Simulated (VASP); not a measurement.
# BaCrF6 (P1) in VASP: single point with PBE+U

Aim: the single point of BaCrF6 with PBE+U.

Program: VASP 6.6.1. These are calculated values, not measurements. Logs are shortened: lines on timing, memory, paths and dates and some standing lists are left out, and cuts for length are marked.

### Step 1. The structure

The typed cell holds 8 atoms: a = 4.831 Å, b = 4.940 Å, c = 4.975 Å, α = 99.67°, β = 95.42°, γ = 95.08°.

The cell was built by a generator and needn't be a form met in nature.

### Step 2. Single point, PBE+U

INCAR reads:

```
SYSTEM = BaCrF6
  PREC = Accurate
  ENCUT = 520
  EDIFF = 1E-6
  ISMEAR = -1
  SIGMA = 0.1
  LREAL = .False.
  LASPH = .True.
  NELM = 150
  ALGO = Normal
  ISIF = 2
  LWAVE = .False.
  LCHARG = .False.
  LMAXMIX = 4
  LDAU = .True.
  LDAUTYPE = 2
  LDAUL = -1 -1 2
  LDAUU = 0 0 4.42
  LDAUJ = 0 0 0
  LDAUPRINT = 1
  GGA = PE
  NBANDS = 42
```

KPOINTS reads:

```
Automatic mesh
0
Gamma
  4 4 4
  0.5 0 0
```

POSCAR reads:

```
BaCrF6
1.0
    3.5666310000      2.0714990000      2.5146400000
   -3.6396870000      2.2598210000      2.4597000000
    0.1265640000     -4.3154520000      2.4730600000
Ba F Cr
1 6 1
Direct
    0.5354690000      0.5079750000      0.5302030000
    0.2440250000      0.8759160000      0.2655950000
    0.2460030000      0.2602460000      0.8980630000
    0.9056720000      0.2559560000      0.2510390000
    0.7317710000      0.0444220000      0.7600890000
    0.0788240000      0.7235780000      0.7391020000
    0.7345740000      0.7176710000      0.0858900000
    0.9866830000      0.9990510000      0.9905190000
```

Potentials or basis: VASP PAW PBE potentials, release 64 (Ba_sv, F, Cr_pv).

Run with:

```bash
cat potpaw_PBE.64/Ba_sv/POTCAR potpaw_PBE.64/F/POTCAR potpaw_PBE.64/Cr_pv/POTCAR > POTCAR
mpirun -np 1 vasp_std > vasp.out
```

OUTCAR:

```text
SYSTEM = BaCrF6
   PREC = Accurate
   ENCUT = 520
   EDIFF = 1E-6
   ISMEAR = -1
   LREAL = .False.
   LASPH = .True.
   NELM = 150
   ISIF = 2
   GGA = PE

 ion  position               nearest neighbor table
   1  0.535  0.508  0.530-   4 2.64   6 2.75   5 2.75   6 2.78   3 2.78   7 2.81   2 2.82   7 2.83
                             5 2.92   4 3.27   3 3.30   2 3.31   8 3.48
   2  0.244  0.876  0.266-   8 1.97   1 2.82   1 3.31
   3  0.246  0.260  0.898-   8 1.86   1 2.78   1 3.30
   4  0.906  0.256  0.251-   8 1.75   1 2.64   1 3.27
   5  0.732  0.044  0.760-   8 1.66   1 2.75   1 2.92
   6  0.079  0.724  0.739-   8 1.80   1 2.75   1 2.78
   7  0.735  0.718  0.086-   8 1.92   1 2.81   1 2.83
   8  0.987  0.999  0.991-   5 1.66   4 1.75   6 1.80   3 1.86   7 1.92   2 1.97   1 3.48

  LATTYP: Found a triclinic cell.
 ALAT       =     4.8306706705
 B/A-ratio  =     1.5017749356
 C/A-ratio  =     1.5417339810
 COS(alpha) =     0.0110140680
 COS(beta)  =     0.5267607559
 COS(gamma) =     0.7306304866

  Lattice vectors:

 A1 = (   3.5666310000,   2.0714990000,   2.5146400000)
 A2 = (   3.4400670000,   6.3869510000,   0.0415800000)
 A3 = (   0.0535080000,   0.0158680000,   7.4474000000)

Analysis of symmetry for initial positions (statically):
=====================================================================
 Subroutine PRICEL returns:
 Original cell was already a primitive cell.

 Routine SETGRP: Setting up the symmetry group for a
 triclinic supercell.

 Subroutine GETGRP returns: Found  1 space group operations
 (whereof  1 operations were pure point group operations)
 out of a pool of  2 trial point group operations.

The static configuration has the point symmetry C_1 .

Analysis of symmetry for dynamics (positions and initial velocities):
=====================================================================
 Subroutine PRICEL returns:
 Original cell was already a primitive cell.

[... 177 lines left out ...]
 -0.1142 -0.0171 -0.0463  0.3095  0.0016
  0.0016 -0.0830  0.0582  0.0016  0.2456

 occupancies and eigenvectors

  o =  0.1496  v =  0.7862  0.1459  0.0601  0.5938  0.0667  0.0000  0.0000  0.0000  0.0000  0.0000      0.0000  0.0000  0.0000  0.0000  0.0000  0.0000  0.0000  0.0000  0.0000  0.0000
  o =  0.1496  v =  0.0000  0.0000  0.0000  0.0000  0.0000  0.7862  0.1459  0.0601  0.5938  0.0667      0.0000  0.0000  0.0000  0.0000  0.0000  0.0000  0.0000  0.0000  0.0000  0.0000
  o =  0.1584  v = -0.1209  0.6578 -0.1439 -0.0686  0.7261  0.0000  0.0000  0.0000  0.0000  0.0000      0.0000  0.0000  0.0000  0.0000  0.0000  0.0000  0.0000  0.0000  0.0000  0.0000
  o =  0.1584  v =  0.0000  0.0000  0.0000  0.0000  0.0000 -0.1209  0.6578 -0.1439 -0.0686  0.7261      0.0000  0.0000  0.0000  0.0000  0.0000  0.0000  0.0000  0.0000  0.0000  0.0000
  o =  0.3386  v =  0.1088 -0.7227  0.0528 -0.0482  0.6788  0.0000  0.0000  0.0000  0.0000  0.0000      0.0000  0.0000  0.0000  0.0000  0.0000  0.0000  0.0000  0.0000  0.0000  0.0000
  o =  0.3386  v =  0.0000  0.0000  0.0000  0.0000  0.0000  0.1088 -0.7227  0.0528 -0.0482  0.6788      0.0000  0.0000  0.0000  0.0000  0.0000  0.0000  0.0000  0.0000  0.0000  0.0000
  o =  0.3950  v =  0.0000  0.0000  0.0000  0.0000  0.0000  0.5934  0.0857 -0.0230 -0.7978 -0.0587      0.0000  0.0000  0.0000  0.0000  0.0000  0.0000  0.0000  0.0000  0.0000  0.0000
  o =  0.3950  v =  0.5934  0.0857 -0.0230 -0.7978 -0.0587  0.0000  0.0000  0.0000  0.0000  0.0000      0.0000  0.0000  0.0000  0.0000  0.0000  0.0000  0.0000  0.0000  0.0000  0.0000
  o =  0.9719  v =  0.0000  0.0000  0.0000  0.0000  0.0000 -0.0576  0.1278  0.9861 -0.0622  0.0642      0.0000  0.0000  0.0000  0.0000  0.0000  0.0000  0.0000  0.0000  0.0000  0.0000
  o =  0.9719  v = -0.0576  0.1278  0.9861 -0.0622  0.0642  0.0000  0.0000  0.0000  0.0000  0.0000      0.0000  0.0000  0.0000  0.0000  0.0000  0.0000  0.0000  0.0000  0.0000  0.0000

 number of electron      64.0000000 magnetization

 Free energy of the ion-electron system (eV)
  ---------------------------------------------------
  ext. energy  EPLUGINS =         0.00000000
  ---------------------------------------------------
  free energy    TOTEN  =       -40.90277755 eV

  energy without entropy =      -40.90222377  energy(sigma->0) =      -40.90250066

 E-fermi :   1.0320     XC(G=0):  -9.3930

 val. band max:        0.2015223447   @ k =   0.3750  -0.0000   0.0000
 cond. band min:       1.8792310735   @ k =   0.1250  -0.0000   0.0000
 fundamental gap:      1.6777087289
 Fermi energy:         1.0320498700

 k-point     1 :       0.1250   -0.0000    0.0000
  band No.  band energies     occupation
      1     -44.7300      2.00000
      2     -44.2092      2.00000
      3     -42.9750      2.00000
      4     -25.0115      2.00000
      5     -23.1097      2.00000
      6     -22.2484      2.00000
[... 1069 lines left out ...]
     41       8.2303      0.00000
     42       8.5608      0.00000

 [... further k-points ...]

------------------------ aborting loop because EDIFF is reached ----------------------------------------

  FORCE on cell =-STRESS in cart. coord.  units (eV):
  Direction    XX          YY          ZZ          XY          YZ          ZX
  --------------------------------------------------------------------------------------
  -------------------------------------------------------------------------------------
  Total        9.1881398      1.8953926      4.7376191      1.7090228     -2.8809581      0.6339381
  in kB      127.0584847     26.2104970     65.5143163     23.6332757    -39.8394203      8.7664332
  external PRESSURE =      72.9277660 kB  Pullay stress =       0.0000000 kB

 VOLUME and BASIS-vectors are now :
 -----------------------------------------------------------------------------
  energy-cutoff  :      520.00
  volume of cell :      115.86
      direct lattice vectors                 reciprocal lattice vectors
     3.566631000  2.071499000  2.514640000     0.139852870  0.080376771  0.133098979
    -3.639687000  2.259821000  2.459700000    -0.137879453  0.073383483  0.135109327
     0.126564000 -4.315452000  2.473060000    -0.005069643 -0.154715210  0.134641121

 POSITION                                       TOTAL-FORCE (eV/Angst)
 -----------------------------------------------------------------------------------
      0.12805     -0.03091      3.90720        -0.384700     -0.022775     -0.633158
     -2.28410      1.33875      3.42496        -0.782463      0.847936      0.010470
      0.04385     -2.77784      3.47970         0.312553     -0.010243     -0.187636
      2.33037      1.37117      3.52785        -1.458733     -1.159408      1.099791
      2.54447     -1.66388      3.82915        -4.238440      2.251424     -2.872600
     -2.25892     -1.39112      3.80584         1.125482      0.654227     -0.498077
      0.01873      2.77282      3.82486        -0.250098      0.081226      0.094414
      0.00827      0.02705      7.38813         5.676400     -2.642386      2.986795
 -----------------------------------------------------------------------------------
    total drift:                               -0.001689      0.000062     -0.003018

  FREE ENERGIE OF THE ION-ELECTRON SYSTEM (eV)
  ---------------------------------------------------
  free  energy   TOTEN  =       -40.9027775466 eV

  energy  without entropy=      -40.9022237696  energy(sigma->0) =      -40.90250066
```

stdout:

```text
POSCAR found type information on POSCAR BaF Cr
 POSCAR found :  3 types and       8 ions
 scaLAPACK will be used
 LDA part: xc-table for (Slater+PW92), standard interpolation
 POSCAR, INCAR and KPOINTS ok, starting setup
 FFT: planning ... GRIDC
 FFT: planning ... GRID_SOFT
 FFT: planning ... GRID
 WAVECAR not read
 entering main loop
```

It took 5.8 min on 1 thread of Intel Xeon Platinum 8488C (Sapphire Rapids), shared host; peak memory 0.3 GiB.

Results:

```yaml
Free_energy: -40.9028 eV
Pressure: 7.3 GPa
Largest_force: 6.937 eV/Å
Band_gap_on_the_k_mesh: 1.68 eV, indirect (least direct gap 1.71 eV)
```

Forces on the atoms (eV/Å):
```
Ba  -0.385 -0.023 -0.633
F   -0.782  0.848  0.010
F    0.313 -0.010 -0.188
F   -1.459 -1.159  1.100
F   -4.238  2.251 -2.873
F    1.125  0.654 -0.498
F   -0.250  0.081  0.094
Cr   5.676 -2.642  2.987
```

Stress tensor (GPa, compression positive):
```
12.71  2.36  0.88
 2.36  2.62 -3.98
 0.88 -3.98  6.55
```

Eigenvalues of the final occupation matrices:
```
    site  spin  trace               eigenvalues
site 8 d     1   2.01  0.15 0.16 0.34 0.40 0.97
site 8 d     2   2.01  0.15 0.16 0.34 0.40 0.97
```

Caveat: spin-orbit coupling is left out, which moves the levels of the heavy elements; forces of over 1 eV/Å show positions far from the minimum, so gaps and moduli don't describe the material at rest. Spin polarisation is off, so any magnetic state and its effect on volume and gap are missing.
